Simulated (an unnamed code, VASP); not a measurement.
# HfS2: VASP beside the unnamed code, part 3 of 3

Wanted: the spread between two codes on one cell, functional and k mesh. The cell is taken from a series of runs on this material, whose earlier steps may have relaxed, scaled, displaced or heated it; both programs get it as it stands.

VASP 6.6.1 and the unnamed code.

So far: VASP: zone-centre phonons, PBE, pair 1; the unnamed code: zone-centre phonons, PBE, pair 1; Comparison; the unnamed code: zone-centre phonons, PBE, pair 2; VASP: zone-centre phonons, PBE, pair 2; Differences.

### Step 8. VASP: zone-centre phonons, PBE, pair 3

Level of this step: PBE; plane waves and PAW (Hf_pv, S) (VASP).

Second derivatives magnify differences that forces hide, and they need a tight electronic threshold.

The input, INCAR:

```
SYSTEM = HfS2
PREC = Accurate
ENCUT = 500
EDIFF = 1E-08
NELM = 120
ISMEAR = 0
SIGMA = 0.01
LREAL = .FALSE.
ALGO = Normal
GGA = PE
NBANDS = 17
LASPH = .TRUE.
LORBIT = 11
LWAVE = .FALSE.
LCHARG = .FALSE.
ISIF = 2
IBRION = 8
GGA_COMPAT = .FALSE.
EFERMI = MIDGAP
NELMDL = -8
KPAR = 2
```

The input, POSCAR:

```
HfS2
1.0
    3.8345246926      0.0000000000      0.0000000000
   -1.9172623463      3.1626626621      0.0000000000
    0.0000000000      0.0000000000     29.5040000000
Hf S
1 2
Direct
    0.0000000000      0.0000000000      0.3389370933
    0.3365365776      0.6730731553      0.3865401822
    0.6634634224      0.3269268447      0.2913340044
```

The input, KPOINTS:

```
Automatic mesh
0
Gamma
9 9 1
0 0 0
```

PAW data sets: Hf_pv and S (PBE family, release 64).

Launch:

```
$ mpirun -np 2 vasp_std
```

Numbers of over 12 decimals in the logs are rounded to 6 here.

The log of the run:

```text
[... set-up lines as in an earlier step ...]
 entering main loop
       N       E                     dE             d eps       ncg     rms          rms(c)
DAV:   1     0.111964202661E+03    0.11196E+03   -0.89435E+03  1050   0.882E+02
DAV:   2    -0.854562092581E+01   -0.12051E+03   -0.11730E+03  1151   0.163E+02
DAV:   3    -0.246223695095E+02   -0.16077E+02   -0.16034E+02  1101   0.592E+01
DAV:   4    -0.249107574478E+02   -0.28839E+00   -0.28766E+00  1259   0.998E+00
[...]
DAV:  29    -0.228498698564E+02   -0.49072E-07    0.11454E-10   836   0.448E-05    0.532E-05
DAV:  30    -0.228498698673E+02   -0.10847E-07    0.23917E-10   851   0.235E-05    0.159E-05
DAV:  31    -0.228498698698E+02   -0.24788E-08    0.28318E-10   801   0.116E-05
   1 F= -.22849870E+02 E0= -.22849870E+02  d E =0.000000E+00
 Linear response reoptimize wavefunctions to high precision
DAV:   1    -0.228498698712E+02   -0.14343E-08    0.29330E-10   907   0.734E-06
DAV:   2    -0.228498698712E+02   -0.40018E-10    0.28967E-10   548   0.215E-06
 Linear response DOF=           6
 Linear response progress:
[...]
RMM:  17    -0.104456550607E+00    0.88156E-07   -0.17222E-07  1736   0.752E-05    0.201E-05
RMM:  18    -0.104456642509E+00   -0.91902E-07   -0.14183E-07  1685   0.683E-05    0.403E-06
RMM:  19    -0.104456638525E+00    0.39834E-08    0.65432E-09  1583   0.583E-05    0.466E-06
 first order change of Fermi-energy  -0.55637E-01
 force on displaced ion       2 direction 2 :  -0.000  -4.579  -0.571
 Linear response progress:
  Degree of freedom:   6/  6
       N       E                     dE             d eps       ncg     rms          rms(c)
RMM:   1    -0.141801577466E+00   -0.14180E+00    0.14190E-02  2118   0.187E+00
RMM:   2    -0.140167521735E+00    0.16341E-02   -0.30501E-03  1425   0.331E-01    0.495E-01
RMM:   3    -0.140196256468E+00   -0.28735E-04   -0.46885E-04  1479   0.992E-02    0.273E-01
RMM:   4    -0.140365603158E+00   -0.16935E-03   -0.17349E-04  1545   0.528E-02    0.461E-02
[...]
RMM:  25    -0.140262764701E+00    0.34867E-10    0.18807E-07  1292   0.342E-05    0.333E-07
RMM:  26    -0.140262765146E+00   -0.44512E-09    0.19046E-07  1199   0.341E-05    0.138E-07
RMM:  27    -0.140262765151E+00   -0.46847E-11    0.19055E-07  1144   0.341E-05    0.483E-08
 first order change of Fermi-energy  -0.50320E+00
 force on displaced ion       2 direction 3 :  -0.000  -0.559  -9.075
 Linear response finished
```

From OUTCAR (step 8):

```text
  Total       -2.9087799     -0.7921234     -0.2044058      0.0000000     -0.0124455      0.0000000
  in kB      -13.0249520     -3.5469749     -0.9152895      0.0000000     -0.0557286      0.0000000
  external PRESSURE =      -5.8290722 kB  Pullay stress =       0.0000000 kB

 POSITION                                       TOTAL-FORCE (eV/Angst)
 -----------------------------------------------------------------------------------
      0.00000      0.00000     10.00000         0.000000      0.000000      0.000000
     -0.00000      2.12870     11.40448         0.000000     -0.004416     -0.064963
      1.91726      1.03396      8.59552         0.000000      0.004416      0.064963
 -----------------------------------------------------------------------------------
    total drift:                               -0.000000     -0.000000      0.000008

[... 1 part as in an earlier step ...]

[... 1 further part left out ...]
```

### Step 9. The unnamed code: zone-centre phonons, PBE, pair 3

The same cell, functional and mesh now go to the unnamed code, which takes its cutoff from its data sets.

The cell is taken from a series of runs on this material, whose earlier steps may have relaxed, scaled, displaced or heated it; both programs get it as it stands.

The input, input.yaml:

```yaml
crystal:
  lattice:
    - [3.8345246926, 0.0, 0.0]
    - [-1.9172623463, 3.1626626621, 0.0]
    - [0.0, 0.0, 29.504]
  atoms:
    - { symbol: Hf, position: [0.0, 0.0, 0.3389370933] }
    - { symbol: S, position: [0.3365365777, 0.6730731553, 0.3865401822] }
    - { symbol: S, position: [0.6634634223, 0.3269268447, 0.2913340044] }
  periodic: [true, true, false]
kpoints:
  mp_grid: { grid: [9, 9, 1] }
hamiltonian:
  xc: pbe
  pseudopotentials: { kind: paw, paw: { folder: soft_1 } }
scf:
  occupations: { method: fixed }
output:
  eigenvalues: true
phonons:
  method: dfpt
```

Launch:

```
$ dft run input.yaml --threads 4 --pin off --max-ram 16384MiB --backend cpu --events-out ev --progress --plain --runs-dir out
```

The log of the run:

```text
[...]
Crystal: 3 atoms, lattice volume = 357.804 Å³
Basis set: ecut = 420 eV, 6987 PW (Γ), exchange–correlation on 54×54×400 points (8 copies of the dense FFT grid, shifted against one another)
Bands: 23, of which v1, the nominal top of the filled ones, is band 19 counted from 1 (18 counted from 0)
Symmetry: 4 space group operations
[...]
k-point 2: bands = [... 15 lower, -9.0526, -8.4026, -7.5217, -6.7316, -4.5806, -3.5095, -2.9470, -1.5443]
  k-point 24: bands = [... 15 lower, -8.9768, -8.6241, -8.2235, -7.2348, -3.8873, -3.3863, -2.9416, -1.2695]
[...]
ASR residual: 1.034e-4 → 0.000e0 eV/Å²; symmetrization residual: 4.619e-6 eV/Å²
[...]
ASR residual per site (eV/Å²): 5.97e-5 8.64e-5 1.03e-4
  Γ frequencies (cm⁻¹): 0.00 0.00 0.00 119.25 138.85 242.11 251.73 297.20 301.21
[...]
[key lines of the parts left out:]
SCF converged after 11 iterations
Free energy (F): -17530.982580 eV
Fermi energy:    -6.443073 eV
```

Run time: 66 s. Hardware: 4 threads of Arm Neoverse V2, shared host; peak memory 1.2 GiB.

### Step 10. Side by side

What differs besides the data sets and the points named for the pairs above, as far as they apply: the data sets hold 38 valence electrons in the unnamed code (on its PAW soft_1 files) and 22 in VASP. Total energies have different zeros and are not compared.

The two programs side by side:

```
             quantity  unnamed  VASP  difference
optical mode 1 (cm⁻¹)   119.2  115.5     +3.22 %
optical mode 2 (cm⁻¹)   138.8  136.0     +2.06 %
optical mode 3 (cm⁻¹)   242.1  241.0     +0.46 %
optical mode 4 (cm⁻¹)   251.7  250.6     +0.45 %
optical mode 5 (cm⁻¹)   297.2  296.2     +0.34 %
optical mode 6 (cm⁻¹)   301.2  301.0     +0.08 %
```

Modes are paired by rising frequency, not by their patterns, so a pair may set unlike modes beside each other; they are those without the splitting of longitudinal modes. Where the cell holds vacuum, a pressure given here is an average over it and none of the material.

### Step 11. What came out

```yaml
r_m_s_difference_of_the_optical_zone_centre_modes_each_program_s_sorted_by_frequency_zone_centre_phonons_pbe_pair_1: 1.8 cm⁻¹
difference_in_optical_mode_1_zone_centre_phonons_pbe_pair_1: +2.7 %
r_m_s_difference_of_the_optical_zone_centre_modes_each_program_s_sorted_by_frequency_zone_centre_phonons_pbe_pair_2: 1.9 cm⁻¹
difference_in_optical_mode_1_zone_centre_phonons_pbe_pair_2: +2.5 %
r_m_s_difference_of_the_optical_zone_centre_modes_each_program_s_sorted_by_frequency_zone_centre_phonons_pbe_pair_3: 2.1 cm⁻¹
difference_in_optical_mode_1_zone_centre_phonons_pbe_pair_3: +3.2 %
```

What this shows: The r.m.s. difference of the optical zone-centre modes, each program's sorted by frequency is 1.8 cm⁻¹ (zone-centre phonons, PBE, pair 1). The data sets hold unlike numbers of valence electrons (38 in the unnamed code and 22 in VASP), so part of the differences may come from the potentials. Among the rows given in per cent, the largest difference of the zone-centre phonons, PBE, pair 1 pair is in optical mode 1, +2.7 %. Among the rows given in per cent, the largest difference of the zone-centre phonons, PBE, pair 2 pair is in optical mode 1, +2.5 %. Among the rows given in per cent, the largest difference of the zone-centre phonons, PBE, pair 3 pair is in optical mode 1, +3.2 %. How closely two codes agree says nothing of how well the functional describes the real material.

[Lines on the potential files, build, host, timing and source positions are cut from VASP's logs without a mark.]

[Logs are printed without paths, hosts, clocks, repeated set-up lines and the standing remarks that a program may print on its own settings, such as how far it seeks lower states.]

[Hosts, paths, dates, database ids (printed as entryN), source tags and the programs' standing remarks are cut or masked in the printed files.]

[VASP runs that did not converge can be left out without a line of their own.]
